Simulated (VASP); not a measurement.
# Ba8Zr3Sn5O24 (P1) in VASP: single point with PBEsol

Aim: the single point of Ba8Zr3Sn5O24 with PBEsol.

Everything below comes from runs of VASP 6.6.1. Logs are shortened: lines on timing, memory, paths and dates and some standing lists are left out, and cuts for length are marked.

### Step 1. The cell of the first run

The typed cell holds 40 atoms: a = 8.289 Å, b = 8.289 Å, c = 8.289 Å, α = 90.00°, β = 90.00°, γ = 90.00°.

### Step 2. Single point, PBEsol

INCAR

```
PREC = Accurate
ENCUT = 600
EDIFF = 1E-6
ISMEAR = -1
SIGMA = 0.05
LREAL = Auto
LASPH = True
NELM = 120
ALGO = Normal
ISIF = 2
LWAVE = False
LCHARG = True
GGA = PS
LELF = True
LVHAR = True
NBANDS = 191
NELECT = 329.0
ISYM = 0
GGA_COMPAT = False
```

KPOINTS

```
Automatic mesh
0
Gamma
  1 1 1
  0.25 0.25 0.25
```

POSCAR

```
Ba8Zr3Sn5O24
1.0
    8.2890660000      0.0000000000      0.0000000000
    0.0000000000      8.2890660000      0.0000000000
    0.0000000000      0.0000000000      8.2890660000
Ba Sn Zr O
8 5 3 24
Direct
    0.9970360000      0.0080550000      0.9967760000
    0.9983470000      0.0034240000      0.5065540000
    0.9970890000      0.5094740000      0.9998970000
    0.0075940000      0.5014800000      0.5009840000
    0.4977770000      0.0058080000      0.0083280000
    0.5046000000      0.9895990000      0.4995740000
    0.5086670000      0.5018730000      0.9976360000
    0.4976180000      0.4922820000      0.5017370000
    0.2482750000      0.2447880000      0.2550070000
    0.2558360000      0.2445030000      0.7512560000
    0.2475360000      0.7583540000      0.2434410000
    0.2485150000      0.7517600000      0.7516020000
    0.7551950000      0.7472000000      0.7455350000
    0.7486810000      0.2484910000      0.2403880000
    0.7411500000      0.2530260000      0.7559830000
    0.7539420000      0.7419320000      0.2460590000
    0.2605010000      0.2607560000      0.0001620000
    0.2401440000      0.2526220000      0.4978530000
    0.2437860000      0.7489780000      0.0019680000
    0.2622280000      0.7486620000      0.4982330000
    0.7608440000      0.2525560000      0.9956030000
    0.7537910000      0.2501790000      0.4984830000
    0.7457130000      0.7631410000      0.9884440000
    0.7504690000      0.7588220000      0.4943690000
    0.0040540000      0.2564400000      0.2313160000
    0.0000540000      0.2493140000      0.7505630000
    0.9921000000      0.7437490000      0.2502960000
    0.0087040000      0.7382970000      0.7544930000
    0.4956830000      0.2474460000      0.2516210000
    0.4963770000      0.2496560000      0.7497110000
    0.4975170000      0.7487220000      0.2489710000
    0.4870340000      0.7543340000      0.7543910000
    0.2497420000      0.9943130000      0.2537670000
    0.2479500000      0.0069460000      0.7488550000
    0.2512480000      0.5048490000      0.2487800000
    0.2410580000      0.4998250000      0.7510210000
    0.7574970000      0.9969430000      0.2518590000
    0.7521740000      0.9957360000      0.7556260000
    0.7535460000      0.5070610000      0.2540120000
    0.7589740000      0.5017950000      0.7547620000
```

Potentials or basis: VASP PAW PBE potentials, release 64 (Ba_sv, Sn_d, Zr_sv, O).

The run is started by

```sh
$ cat potpaw_PBE.64/Ba_sv/POTCAR potpaw_PBE.64/Sn_d/POTCAR potpaw_PBE.64/Zr_sv/POTCAR potpaw_PBE.64/O/POTCAR > POTCAR
$ mpirun -np 1 vasp_std > vasp.out
```

OUTCAR:

```text
PREC = Accurate
   ENCUT = 600
   EDIFF = 1E-6
   ISMEAR = -1
   LREAL = Auto
   LASPH = True
   NELM = 120
   ISIF = 2
   GGA = PS
   NELECT = 329.0
   ISYM = 0

 ion  position               nearest neighbor table
   1  0.997  0.008  0.997-  21 2.82  25 2.83  38 2.85  26 2.86  37 2.90  23 2.91  34 2.92  19 2.97
                            33 2.99  28 3.01  17 3.03  27 3.04  14 3.51  10 3.55  15 3.55   9 3.57
   2  0.998  0.003  0.507-  26 2.87  18 2.88  22 2.88  34 2.88  24 2.89  38 2.90  37 2.91  33 2.96
                            28 3.01  27 3.02  20 3.04  25 3.10  13 3.54   9 3.56  10 3.56  12 3.57
   3  0.997  0.509  1.000-  28 2.78  40 2.83  27 2.84  25 2.84  19 2.85  36 2.89  21 2.89  39 2.92
                            35 2.95  23 2.96  26 2.99  17 3.00  16 3.46  13 3.51  12 3.55  11 3.56
   4  0.008  0.501  0.501-  18 2.82  36 2.84  28 2.88  27 2.89  35 2.91  39 2.94  26 2.94  20 2.94
                            40 2.94  22 2.96  24 3.02  25 3.02  12 3.55  13 3.55   9 3.56  16 3.59
   5  0.498  0.006  0.008-  29 2.84  23 2.88  17 2.89  33 2.89  31 2.92  30 2.95  37 2.95  32 2.96
                            38 2.97  34 2.99  21 2.99  19 2.99  14 3.47  11 3.51   9 3.52  10 3.53
   6  0.505  0.990  0.500-  24 2.80  20 2.83  32 2.88  31 2.88  37 2.94  33 2.94  38 2.95  29 2.97
                            34 2.97  22 2.99  30 2.99  18 3.09  13 3.54  11 3.57  12 3.57  16 3.59
   7  0.509  0.502  0.998-  17 2.87  40 2.89  32 2.91  31 2.92  23 2.93  30 2.93  39 2.94  21 2.94
                            35 2.98  29 2.98  19 3.00  36 3.02  15 3.46  16 3.51  14 3.52  13 3.56
   8  0.498  0.492  0.502-  30 2.88  20 2.89  29 2.90  18 2.92  22 2.92  35 2.93  39 2.95  36 2.97
                            31 2.98  40 3.02  32 3.02  24 3.05  15 3.53  10 3.54   9 3.56  13 3.62
   9  0.248  0.245  0.255-  18 2.02  25 2.04  29 2.05  33 2.08  17 2.12  35 2.16   5 3.52   2 3.56
[... 37 lines left out ...]
  39  0.754  0.507  0.254-  16 1.95  14 2.15   3 2.92   4 2.94   7 2.94   8 2.95
  40  0.759  0.502  0.755-  13 2.04  15 2.07   3 2.83   7 2.89   4 2.94   8 3.02

IMPORTANT INFORMATION: All symmetrisations will be switched off!
NOSYMM: (Re-)initialisation of all symmetry stuff for point group C_1.

----------------------------------------------------------------------------------------

                                     Primitive cell

  volume of cell :     569.5302

  direct lattice vectors                    reciprocal lattice vectors
     8.289066000  0.000000000  0.000000000     0.120640854  0.000000000  0.000000000
     0.000000000  8.289066000  0.000000000     0.000000000  0.120640854  0.000000000
     0.000000000  0.000000000  8.289066000     0.000000000  0.000000000  0.120640854

  length of vectors
     8.289066000  8.289066000  8.289066000     0.120640854  0.120640854  0.120640854

  position of ions in fractional coordinates (direct lattice)
     0.997036000  0.008055000  0.996776000
     0.998347000  0.003424000  0.506554000
     0.997089000  0.509474000  0.999897000
[... 145 lines left out ...]
   EFERMI =   0.00;   METHOD = LEGACY
   ISMEAR =    -1;   SIGMA  =   0.05  broadening in eV -4-tet -1-fermi 0-gaus
   EFERMI_NEDOS =   21; number of points for ismear=-14 and -15
   IALGO  =     38    algorithm
   IMIX   =      4    mixing-type and parameters
     AMIX     =   0.40;   BMIX     =  1.00
     AMIX_MAG =   1.60;   BMIX_MAG =  1.00
  volume/ion in A,a.u.               =      14.24        96.08
  Fermi-wavevector in a.u.,A,eV,Ry     =   1.363435  2.576519 25.292629  1.858956
  Thomas-Fermi vector in A             =   2.489838
   LORBIT       =      0    0 simple, 1 ext, 2 COOP (PROOUT), +10 PAW based schemes
   GGA     = PS    functional components
   LHFCALC =     F    Hartree Fock is set to
   AEXX    =    0.0000 exact exchange contribution
   IVDW    =     0    specifies the selected vdW correction
   LEPSILON=     F    determine dielectric tensor
   LRPA    =     F    only Hartree local field effects (RPA)
 non-spin polarized calculation
  energy-cutoff  :      600.00
  volume of cell :      569.53
 maximum number of plane-waves:     19000
 NGX is ok and might be reduce to    70
   NGX = 33   NGY = 33   NGZ = 33

 number of electron     329.0000005 magnetization

 Free energy of the ion-electron system (eV)
  ---------------------------------------------------
  ext. energy  EPLUGINS =         0.00000000
  ---------------------------------------------------
  free energy    TOTEN  =      -300.80627201 eV

  energy without entropy =     -300.65898485  energy(sigma->0) =     -300.73262843

 E-fermi :   3.9498     XC(G=0): -11.1989

 val. band max:        3.9024539473   @ k =   0.2500  -0.2500   0.2500
 cond. band min:       7.3776763531   @ k =  -0.2500   0.2500   0.2500
 fundamental gap:      3.4752224058
 Fermi energy:         3.9498095248

 k-point     1 :       0.2500    0.2500    0.2500
  band No.  band energies     occupation
      1     -43.0893      2.00000
      2     -43.0381      2.00000
      3     -42.6309      2.00000
      4     -21.5877      2.00000
      5     -21.4663      2.00000
      6     -21.4398      2.00000
[... 705 lines left out ...]
    175       9.4199      0.00000
    176       9.5260      0.00000
 [bands above 176 left out]

------------------------ aborting loop because EDIFF is reached ----------------------------------------

  FORCE on cell =-STRESS in cart. coord.  units (eV):
  Direction    XX          YY          ZZ          XY          YZ          ZX
  --------------------------------------------------------------------------------------
  -------------------------------------------------------------------------------------
  Total       -1.9356326      1.1373186     -0.7335450     -0.1904252      0.2012218      0.1617971
  in kB       -5.4452361      3.1994543     -2.0635763     -0.5356957      0.5660683      0.4551603
  external PRESSURE =      -1.4364527 kB  Pullay stress =       0.0000000 kB

 VOLUME and BASIS-vectors are now :
 -----------------------------------------------------------------------------
  energy-cutoff  :      600.00
  volume of cell :      569.53
      direct lattice vectors                 reciprocal lattice vectors
     8.289066000  0.000000000  0.000000000     0.120640854  0.000000000  0.000000000
     0.000000000  8.289066000  0.000000000     0.000000000  0.120640854  0.000000000
     0.000000000  0.000000000  8.289066000     0.000000000  0.000000000  0.120640854

 POSITION                                       TOTAL-FORCE (eV/Angst)
 -----------------------------------------------------------------------------------
      8.26450      0.06677      8.26234         0.137072     -0.267710     -0.064351
      8.27536      0.02838      4.19886        -0.112543      0.017171     -0.180670
      8.26494      4.22306      8.28821         0.799681     -0.479802     -0.154830
      0.06295      4.15680      4.15269        -0.043756     -0.216372      0.007023
      4.12611      0.04814      0.06903        -0.007476     -0.725205     -0.397490
      4.18266      8.20285      4.14100        -0.053302      0.027199      0.000537
[... 32 lines left out ...]
      6.24619      4.20306      2.10552        -0.355811     -2.242575     -0.352904
      6.29119      4.15941      6.25627        -0.578560      0.032851     -0.190744
 -----------------------------------------------------------------------------------
    total drift:                               -0.018544     -0.027101      0.015696

  FREE ENERGIE OF THE ION-ELECTRON SYSTEM (eV)
  ---------------------------------------------------
  free  energy   TOTEN  =      -300.8062720076 eV

  energy  without entropy=     -300.6589848486  energy(sigma->0) =     -300.73262843
```

OSZICAR:

```text
N       E                     dE             d eps       ncg     rms          rms(c)
DAV:   1     0.595577154173E+04    0.59558E+04   -0.15357E+05  1528   0.229E+03
DAV:   2     0.838551097703E+03   -0.51172E+04   -0.49511E+04  1648   0.684E+02
DAV:   3    -0.227827317985E+03   -0.10664E+04   -0.10136E+04  1748   0.268E+02
[... 11 lines left out ...]
DAV:  15    -0.300806256420E+03   -0.81953E-05   -0.76546E-04  2128   0.794E-02    0.604E-02
DAV:  16    -0.300806257897E+03   -0.14773E-05   -0.28840E-04  2120   0.500E-02    0.315E-02
DAV:  17    -0.300806268741E+03   -0.10844E-04   -0.62176E-05  1920   0.229E-02    0.127E-02
DAV:  18    -0.300806271483E+03   -0.27418E-05   -0.14231E-05  1952   0.120E-02    0.517E-03
DAV:  19    -0.300806272008E+03   -0.52467E-06   -0.31679E-06  1288   0.592E-03
   1 F= -.30080627E+03 E0= -.30073263E+03  d E =-.147287E+00
```

Run time: 40 min. Hardware: 1 thread of AMD EPYC 7R13, shared host; peak memory 0.93 GiB.

Results:

| Item | Value |
| --- | --- |
| Free energy | -300.8063 eV |
| Largest force | 2.784 eV/Å |

Forces on the atoms (eV/Å):
```
Ba   0.137 -0.268 -0.064
Ba  -0.113  0.017 -0.181
Ba   0.800 -0.480 -0.155
Ba  -0.044 -0.216  0.007
Ba  -0.007 -0.725 -0.397
Ba  -0.053  0.027  0.001
Ba  -1.064  0.458  0.209
Ba  -0.210  0.526 -0.341
Sn  -0.046  1.058 -1.131
Sn  -1.892  1.709  0.042
Sn   0.048 -2.132  1.119
Sn   0.113 -0.112 -0.233
Sn  -0.605  0.733 -0.189
Zr   0.561 -0.251  2.029
Zr   1.707 -0.743 -2.070
Zr  -1.147  1.909 -0.138
O    0.006 -0.385  0.339
O    0.248 -0.050  0.455
O    0.083  0.258 -0.609
O   -0.442  0.083  0.051
O   -0.665  0.055  0.733
O   -0.107  0.071 -0.091
O    0.109 -0.554  0.911
O   -0.081 -0.316  1.268
O   -0.431 -0.267  0.448
O    0.155 -0.113  0.058
O    1.900  0.283 -0.092
O   -1.075  0.516 -0.363
O    0.583  0.017 -0.114
O    0.606  0.135 -0.050
O    0.051  0.135 -0.230
O    1.768 -0.216 -0.067
O   -0.117  1.564 -0.076
O   -0.033 -1.402  0.084
O    0.050 -0.393  0.144
O    0.473 -0.390 -0.112
O   -0.249  1.118 -0.328
O   -0.080  0.553 -0.322
O   -0.356 -2.243 -0.353
O   -0.579  0.033 -0.191
```

Caveat: the k points lie up to 0.38 Å⁻¹ apart, too coarse for converged energies and pressures of a metal; the cell carries a net charge on a neutralising background, which shifts energy and pressure; the cell is charged against a uniform background, so pressure and absolute levels hang on convention; the PAW data sets were made with another functional, which shifts forces and pressure a little; spin-orbit coupling is left out, which moves the levels of the heavy elements; an odd number of electrons without spin polarisation forces a metal; a magnetic or distorted state may lie lower.
